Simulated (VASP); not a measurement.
# The low-index faces of Rb, part 2 of 4

Aim: compare the low-index faces of Rb at one level of theory.

VASP 6.6.1; PBEsol; plane waves and PAW (Rb_pv).

So far. Step 3 (The bulk reference, job self-consistent run, k-mesh …): The run ends at a pressure of 0.00 GPa.

### Step 4. Relaxing the slab, 7 atoms, face Rb(110)

System of this step: Rb(110). The cell holds 7 atoms: 7 Rb. Cell: a = 5.570 Å, b = 4.823 Å, c = 38.629 Å, α = 90.0°, β = 90.0°, γ = 54.7°. It derives from Rb. 7 layers of bcc Rb, cut at this functional's lattice. Vacuum lies along c.

All atoms relax at the fixed cell.

Input file INCAR:

```
SYSTEM = Rb
PREC = Normal
ENCUT = 320
EDIFF = 1E-05
NELM = 120
ISMEAR = 1
SIGMA = 0.15
LREAL = .FALSE.
ALGO = Fast
GGA = PS
NBANDS = 31
LORBIT = 11
LWAVE = .FALSE.
LCHARG = .FALSE.
KPAR = 4
IBRION = 2
NSW = 40
ISIF = 2
EDIFFG = -0.03
POTIM = 0.4
MAXMIX = 40
```

Input file POSCAR:

```
Rb
1.0
    5.5695172084      0.0000000000      0.0000000000
    2.7847586042      3.9382433860      0.0000000000
    0.0000000000      0.0000000000     38.6294603160
Rb
7
Direct
    0.0000000000      0.0000000000      0.1941523400
    0.5000000000      0.0000000000      0.2961015600
    0.0000000000      0.0000000000      0.3980507800
    0.5000000000      0.0000000000      0.5000000000
    0.0000000000      0.0000000000      0.6019492200
    0.5000000000      0.0000000000      0.7038984400
    0.0000000000      0.0000000000      0.8058476600
```

Input file KPOINTS:

```
Automatic mesh
0
Gamma
8 8 1
0 0 0
```

The projector-augmented-wave data sets are Rb_pv (PBE family, release 64).

On the command line:

```bash
$ mpirun -np 4 vasp_std
```

The program printed:

```text
[banner, memory and clock lines left out]
running    4 mpi-ranks, on    1 nodes
 distrk:  each k-point on    1 cores,    4 groups
 distr:  one band on    1 cores,    1 groups

 POSCAR found type information on POSCAR Rb
 POSCAR found :  1 types and       7 ions
 [... a notice as in an earlier step ...]

 LDA part: xc-table for (Slater+PW92), standard interpolation
 POSCAR, INCAR and KPOINTS ok, starting setup
 FFT: planning ... GRIDC
 FFT: planning ... GRID_SOFT
 FFT: planning ... GRID
 WAVECAR not read
 entering main loop
       N       E                     dE             d eps       ncg     rms          rms(c)
DAV:   1     0.861583517933E+02    0.86158E+02   -0.15132E+04  1838   0.754E+02
DAV:   2    -0.433706814066E+01   -0.90495E+02   -0.86484E+02  1470   0.143E+02
DAV:   3    -0.683367497810E+01   -0.24966E+01   -0.24300E+01  1623   0.175E+01
DAV:   4    -0.691955590305E+01   -0.85881E-01   -0.85655E-01  1713   0.248E+00
DAV:   5    -0.692152786173E+01   -0.19720E-02   -0.19715E-02  1663   0.319E-01    0.464E+00
RMM:   6    -0.713108073143E+01   -0.20955E+00   -0.42063E-01  1484   0.124E+00    0.325E+00
RMM:   7    -0.723095667931E+01   -0.99876E-01   -0.26191E-01  1397   0.124E+00    0.335E+00
RMM:   8    -0.676266052317E+01    0.46830E+00   -0.83138E-02  1438   0.889E-01    0.498E-01
RMM:   9    -0.676239500424E+01    0.26552E-03   -0.12404E-02  1484   0.347E-01    0.315E-01
RMM:  10    -0.676116243637E+01    0.12326E-02   -0.73438E-03  1421   0.315E-01    0.788E-02
RMM:  11    -0.676126813856E+01   -0.10570E-03   -0.11339E-03  1488   0.105E-01    0.447E-02
RMM:  12    -0.676172524087E+01   -0.45710E-03   -0.94250E-04  1448   0.875E-02    0.307E-02
RMM:  13    -0.676175339497E+01   -0.28154E-04   -0.21279E-04  1122   0.336E-02    0.186E-02
RMM:  14    -0.676184527909E+01   -0.91884E-04   -0.25928E-04  1400   0.545E-02    0.186E-02
RMM:  15    -0.676175415093E+01    0.91128E-04   -0.92144E-05  1024   0.212E-02    0.116E-02
RMM:  16    -0.676178155588E+01   -0.27405E-04   -0.33323E-05   968   0.118E-02    0.622E-03
RMM:  17    -0.676182398012E+01   -0.42424E-04   -0.23297E-05   942   0.142E-02    0.386E-03
RMM:  18    -0.676187799439E+01   -0.54014E-04   -0.16129E-05   674   0.108E-02    0.166E-03
RMM:  19    -0.676191810676E+01   -0.40112E-04   -0.14820E-05   628   0.920E-03    0.214E-03
RMM:  20    -0.676192108066E+01   -0.29739E-05   -0.19064E-06   443   0.421E-03
   1 F= -.67619211E+01 E0= -.67605878E+01  d E =-.676192E+01
 curvature:   0.00 expect dE= 0.000E+00 dE for cont linesearch  0.000E+00
 trial: gam= 0.00000 g(F)=  0.295E-05 g(S)=  0.000E+00 ort = 0.000E+00 (trialstep = 0.100E+01)
 search vector abs. value=  0.295E-05
 reached required accuracy - stopping structural energy minimisation
```

It took 38 s on 4 MPI ranks of AMD EPYC 9R45, shared host; peak memory 1.7 GiB; 2.5 min of CPU time.

OUTCAR, selected parts (step 4):

```text
  LATTYP: Found a base centered orthorhombic cell.
 ALAT       =     5.5695172084
 B/A-ratio  =     1.4142135624
 C/A-ratio  =     6.9358723334

 Subroutine GETGRP returns: Found  8 space group operations
 (whereof  8 operations were pure point group operations)

The static configuration has the point symmetry D_2h.

 Found     21 irreducible k-points:

   k-points           NKPTS =     21   k-points in BZ     NKDIM =     21   number of bands    NBANDS=     31

   dimension x,y,z NGX =    24 NGY =   24 NGZ =  180
   dimension x,y,z NGXF=    48 NGYF=   48 NGZF=  360

   ENCUT  =  320.0 eV  23.52 Ry    4.85 a.u.   8.12  7.04 56.34*2*pi/ulx,y,z

   NELECT =      49.0000    total number of electrons

 E-fermi :  -1.3720

 k-point     1 :       0.0000    0.0000    0.0000
  band No.  band energies     occupation
    ...
     24      -3.0205      2.00000
     25      -2.6988      2.00000
     26      -2.3090      2.00000
     27      -1.8727      2.00002
     28      -1.4392      1.68034
     29      -0.6336     -0.00000
     30      -0.4512     -0.00000
     31      -0.0173     -0.00000

 k-point     2 :       0.1250    0.0000    0.0000
  band No.  band energies     occupation
    ...
     23      -3.1090      2.00000
     24      -2.8811      2.00000
     25      -2.5627      2.00000
     26      -2.1756      2.00000
     27      -1.7405      2.00281
     28      -1.3035      0.30881
     29      -0.5771     -0.00000
     30      -0.3653     -0.00000
     31       0.0535     -0.00000

  Total       -0.2954931      0.0215864     -0.0403389     -0.0000000      0.0000000      0.0000000
  in kB       -0.5587521      0.0408180     -0.0762775     -0.0000000      0.0000000      0.0000000
  external PRESSURE =      -0.1980705 kB  Pullay stress =       0.0000000 kB

  energy-cutoff  :      320.00
  volume of cell :      847.30
      direct lattice vectors                 reciprocal lattice vectors
     5.569517208  0.000000000  0.000000000     0.179548776 -0.126960157  0.000000000
     2.784758604  3.938243386  0.000000000     0.000000000  0.253920315  0.000000000
     0.000000000  0.000000000 38.629460316     0.000000000  0.000000000  0.025886978

 POSITION                                       TOTAL-FORCE (eV/Angst)
 -----------------------------------------------------------------------------------
      0.00000      0.00000      7.50000        -0.000000      0.000000      0.003784
      2.78476      0.00000     11.43824        -0.000000      0.000000     -0.004154
      0.00000      0.00000     15.37649        -0.000000      0.000000      0.002579
      2.78476      0.00000     19.31473         0.000000      0.000000      0.000000
      0.00000      0.00000     23.25297        -0.000000      0.000000     -0.002579
      2.78476      0.00000     27.19122        -0.000000      0.000000      0.004154
      0.00000      0.00000     31.12946        -0.000000      0.000000     -0.003784
 -----------------------------------------------------------------------------------
    total drift:                                0.000000      0.000000     -0.000000

  FREE ENERGIE OF THE ION-ELECTRON SYSTEM (eV)
  ---------------------------------------------------
  free  energy   TOTEN  =        -6.7619210807 eV

  energy  without entropy=       -6.7579213573  energy(sigma->0) =       -6.76058784

 total charge
# of ion       s       p       d       tot
------------------------------------------
    1        0.153   5.936   0.011   6.100
    2        0.148   5.948   0.015   6.111
    3        0.149   5.950   0.013   6.112
    4        0.147   5.950   0.014   6.111
    5        0.149   5.950   0.013   6.112
    6        0.148   5.948   0.015   6.111
    7        0.153   5.936   0.011   6.100
--------------------------------------------------
tot          1.047  41.618   0.091  42.756

[... 1 part as in an earlier step ...]

[... 7 further parts left out ...]
```

The run keeps the 8 symmetry operations of its start, so it cannot find a distortion of lower symmetry.

Hardly anything moved in the relaxation; the energy changed by under 0.2 meV an atom.

This step gave:

```
electronic cycles       : 20
electrons               : 49
free energy (TOTEN)     : -6.762 eV
energy at zero smearing : -6.761 eV
Fermi energy            : -1.372 eV
```

The start already met the threshold, so nothing moved, which says little where the restoring forces are soft.

### Step 5. Vacuum level and density of states, 7 atoms, face Rb(110)

A static run writes the electrostatic potential without exchange and correlation (LVHAR), which is flat in the vacuum and gives the level to count from. The dipole correction cancels the field that unlike faces would set up across the vacuum.

Input file INCAR:

```
SYSTEM = Rb
PREC = Normal
ENCUT = 320
EDIFF = 1E-06
NELM = 120
ISMEAR = 1
SIGMA = 0.15
LREAL = .FALSE.
ALGO = Fast
GGA = PS
NBANDS = 31
LORBIT = 11
LWAVE = .FALSE.
LCHARG = .TRUE.
KPAR = 4
IDIPOL = 3
LDIPOL = .TRUE.
DIPOL = 0.5 0.5 0.5
LVHAR = .TRUE.
LVACPOTAV = .TRUE.
NEDOS = 1500
```

POSCAR is that of step 4.

KPOINTS is that of step 4.

On the command line:

```bash
$ mpirun -np 4 vasp_std
```

The program printed:

```text
[... set-up lines as in an earlier step ...]
 entering main loop
       N       E                     dE             d eps       ncg     rms          rms(c)
DAV:   1     0.861583517935E+02    0.86158E+02   -0.15132E+04  1838   0.754E+02
DAV:   2    -0.433706814046E+01   -0.90495E+02   -0.86484E+02  1470   0.143E+02
DAV:   3    -0.683367497792E+01   -0.24966E+01   -0.24300E+01  1623   0.175E+01
DAV:   4    -0.691955590293E+01   -0.85881E-01   -0.85655E-01  1713   0.248E+00
DAV:   5    -0.692152786167E+01   -0.19720E-02   -0.19715E-02  1663   0.319E-01    0.464E+00
RMM:   6    -0.713108006646E+01   -0.20955E+00   -0.42059E-01  1700   0.124E+00    0.325E+00
RMM:   7    -0.722994933638E+01   -0.98869E-01   -0.30925E-01  1655   0.124E+00    0.332E+00
RMM:   8    -0.676346666262E+01    0.46648E+00   -0.76103E-02  1625   0.886E-01    0.499E-01
RMM:   9    -0.676234601283E+01    0.11206E-02   -0.11120E-02  1688   0.343E-01    0.303E-01
RMM:  10    -0.676118210571E+01    0.11639E-02   -0.64615E-03  1626   0.301E-01    0.754E-02
RMM:  11    -0.676129062508E+01   -0.10852E-03   -0.98217E-04  1708   0.988E-02    0.425E-02
RMM:  12    -0.676171149189E+01   -0.42087E-03   -0.79419E-04  1664   0.776E-02    0.239E-02
RMM:  13    -0.676175425759E+01   -0.42766E-04   -0.17398E-04  1696   0.307E-02    0.173E-02
RMM:  14    -0.676183264037E+01   -0.78383E-04   -0.15970E-04  1681   0.374E-02    0.135E-02
RMM:  15    -0.676175248495E+01    0.80155E-04   -0.80132E-05  1423   0.179E-02    0.913E-03
RMM:  16    -0.676178810629E+01   -0.35621E-04   -0.29175E-05  1277   0.971E-03    0.485E-03
RMM:  17    -0.676182673829E+01   -0.38632E-04   -0.14063E-05  1405   0.952E-03    0.336E-03
RMM:  18    -0.676189904034E+01   -0.72302E-04   -0.23312E-05  1377   0.120E-02    0.234E-03
RMM:  19    -0.676191910594E+01   -0.20066E-04   -0.66439E-06  1101   0.537E-03    0.140E-03
RMM:  20    -0.676192128843E+01   -0.21825E-05   -0.17709E-06  1047   0.399E-03    0.118E-03
RMM:  21    -0.676192180588E+01   -0.51745E-06   -0.52853E-07   861   0.221E-03
 -----------------------------------------------------------------------------
|                                                                             |
|           W    W    AA    RRRRR   N    N  II  N    N   GGGG   !!!           |
|           W    W   A  A   R    R  NN   N  II  NN   N  G    G  !!!           |
|           W    W  A    A  R    R  N N  N  II  N N  N  G       !!!           |
|           W WW W  AAAAAA  RRRRR   N  N N  II  N  N N  G  GGG   !            |
|           WW  WW  A    A  R   R   N   NN  II  N   NN  G    G                |
|           W    W  A    A  R    R  N    N  II  N    N   GGGG   !!!           |
|                                                                             |
|     Did not find any points to average over, which means that no vacuum     |
|     field-free region was found. Please increase the size of  your cell     |
|     in the dimension of the dipole correction to obtain accurate            |
|     workfunction values.                                                    |
|                                                                             |
 -----------------------------------------------------------------------------

   1 F= -.67619218E+01 E0= -.67605900E+01  d E =-.399530E-02
```

Run time: 45 s. Hardware: 4 MPI ranks; peak memory 1.7 GiB.

OUTCAR, selected parts (step 5):

```text
   NELECT =      49.0000    total number of electrons

 dipolmoment           0.000000      0.000000     -0.000000 electrons x Angstroem

 E-fermi :  -1.3721

 k-point     1 :       0.0000    0.0000    0.0000
  band No.  band energies     occupation
    ...
     24      -3.0206      2.00000
     25      -2.6988      2.00000
     26      -2.3090      2.00000
     27      -1.8727      2.00002
     28      -1.4392      1.68027
     29      -0.6337     -0.00000
     30      -0.4611     -0.00000
     31      -0.0192     -0.00000

  Total       -0.2953452      0.0217768     -0.0400591      0.0000000      0.0000000      0.0000000
  in kB       -0.5584725      0.0411780     -0.0757482      0.0000000      0.0000000      0.0000000
  external PRESSURE =      -0.1976809 kB  Pullay stress =       0.0000000 kB

 POSITION                                       TOTAL-FORCE (eV/Angst)
 -----------------------------------------------------------------------------------
      0.00000      0.00000      7.50000         0.000000      0.000000      0.003521
      2.78476      0.00000     11.43824         0.000000     -0.000000     -0.003914
      0.00000      0.00000     15.37649         0.000000      0.000000      0.002507
      2.78476      0.00000     19.31473        -0.000000      0.000000      0.000000
      0.00000      0.00000     23.25297         0.000000      0.000000     -0.002507
      2.78476      0.00000     27.19122        -0.000000      0.000000      0.003914
      0.00000      0.00000     31.12946         0.000000     -0.000000     -0.003521
 -----------------------------------------------------------------------------------
    total drift:                                0.000000     -0.000000     -0.000000

  FREE ENERGIE OF THE ION-ELECTRON SYSTEM (eV)
  ---------------------------------------------------
  free  energy   TOTEN  =        -6.7619218059 eV

  energy  without entropy=       -6.7579265090  energy(sigma->0) =       -6.76059004

 vacuum level on the upper side and lower side of the slab         0.869         0.869

[... 9 parts as in an earlier step ...]

[... 8 further parts left out ...]
```

Numbers from this step:

```yaml
electronic_cycles: 21
dipole_moment: 0, 0, 0 e·Å
vacuum_levels: 0.869, 0.869 eV
work_functions_of_the_upper_and_lower_face: 2.241, 2.241 eV
```

The planar average of the electrostatic potential oscillates, so the rows of the table below give means over windows of 3.97 Å about each position, cut where the curve ends. Its maxima inside the range that stand out by 2 % of the span (Å: eV): 9.4: 1.82, 13.4: 1.81, 17.4: 1.81, 21.2: 1.81, 25.2: 1.81, 29.2: 1.82. Its minima: 7.1: 0.509, 11.4: 0.644, 15.3: 0.643, 19.3: 0.624, 23.3: 0.643, 27.3: 0.644, 31.5: 0.509.

Zero at the Fermi level. The planar average of the electrostatic potential by height; means over each step:

```csv
height (Å),planar average of the electrostatic potential (eV)
1.99,2.25
5.96,1.28
9.92,1.08
13.89,1.08
17.86,1.07
21.83,1.08
25.80,1.08
29.77,1.05
33.74,1.73
37.71,2.26
```

Density of states in the PAW spheres, an atom over height of the layer and energy from the Fermi level.

Values in states/eV, 22 rows by 7 columns, each cell a mean:
```
0.241 0.217 0.214 0.221 0.214 0.217 0.241
0.226 0.258 0.258 0.262 0.258 0.258 0.226
0.172 0.159 0.159 0.163 0.159 0.159 0.172
0.135 0.136 0.140 0.134 0.140 0.136 0.135
0.094 0.091 0.092 0.089 0.092 0.091 0.094
0.052 0.073 0.064 0.072 0.064 0.073 0.052
0.011 0.024 0.027 0.026 0.027 0.024 0.011
0.000 0.000 0.000 0.000 0.000 0.000 0.000
0.000 0.000 0.000 0.000 0.000 0.000 0.000
0.000 0.000 0.000 0.000 0.000 0.000 0.000
0.000 0.000 0.000 0.000 0.000 0.000 0.000
0.000 0.000 0.000 0.000 0.000 0.000 0.000
0.000 0.000 0.000 0.000 0.000 0.000 0.000
0.000 0.000 0.000 0.000 0.000 0.000 0.000
0.000 0.000 0.000 0.000 0.000 0.000 0.000
0.000 0.000 0.000 0.000 0.000 0.000 0.000
0.000 0.000 0.000 0.000 0.000 0.000 0.000
0.000 0.000 0.000 0.000 0.000 0.000 0.000
0.000 0.000 0.000 0.000 0.000 0.000 0.000
0.000 0.000 0.000 0.000 0.000 0.000 0.000
0.000 0.000 0.000 0.000 0.000 0.000 0.000
0.000 0.000 0.000 0.000 0.000 0.000 0.000
```
Columns: height of the layer (Å) from 7.5 to 31.1; rows upwards: energy from the Fermi level (eV) from -7.9 to 0.5.

Valence density in the ca plane at fractional y = 0.000, with atoms of Rb within 0.2 Å of it. It is the smooth field of the valence electrons, not physical close to the nuclei.

Values in e/Å³, 8 rows by 16 columns, each cell a mean:
```
0.0 0.0 0.7 1.2 0.2 0.0 0.0 0.0 0.0 0.0 0.8 1.2 0.2 0.0 0.0 0.0
0.0 0.0 0.2 0.3 0.0 0.0 0.0 0.0 0.0 0.0 0.2 0.3 0.0 0.0 0.0 0.0
0.1 0.0 0.0 0.0 0.0 0.0 0.3 0.5 0.1 0.0 0.0 0.0 0.0 0.0 0.0 0.0
0.3 0.0 0.0 0.0 0.0 0.0 0.9 1.4 0.2 0.0 0.0 0.0 0.0 0.0 0.0 0.0
0.2 0.0 0.0 0.0 0.0 0.0 0.7 1.2 0.2 0.0 0.0 0.0 0.0 0.0 0.0 0.0
0.1 0.0 0.0 0.0 0.0 0.0 0.2 0.3 0.0 0.0 0.0 0.0 0.0 0.0 0.0 0.0
0.0 0.0 0.3 0.5 0.1 0.0 0.0 0.0 0.0 0.0 0.3 0.5 0.1 0.0 0.0 0.0
0.0 0.0 0.8 1.4 0.3 0.0 0.0 0.0 0.0 0.1 0.9 1.3 0.2 0.0 0.0 0.0
```
Columns run along c (16.0 Å, from fractional 0.52 to 0.94 of the cell), rows up along a (5.6 Å). Atoms in or near the plane, at fractional coordinates: Rb at (0.60, 0.00), Rb at (0.70, 0.50), Rb at (0.81, 0.00).

The map of layer states is cut here 0.5 eV above the Fermi level, so it leaves out the states above that.

The vacuum level lies 2.24 eV above the Fermi level at the upper face; both faces agree, as the slab has next to no dipole.

The program warns that it found no field-free vacuum at its default tolerance, so these levels carry more doubt.

On this mesh the fine structure of the density of states is sampling noise, and high empty states may be cut by the number of bands.

[end of part 2 of 4]

[Lines on the potential files, build, host, timing and source positions are cut from VASP's logs without a mark.]

[Logs are printed without paths, hosts, clocks, repeated set-up lines and the standing remarks that a program may print on its own settings, such as how far it seeks lower states.]

[Hosts, paths, dates, database ids (printed as entryN), source tags and the programs' standing remarks are cut or masked in the printed files.]

[Runs that stopped without an error message from VASP are left out.]

[In band tables of VASP the shares of atoms and orbitals are scaled to a sum of 1 inside the atoms' spheres.]
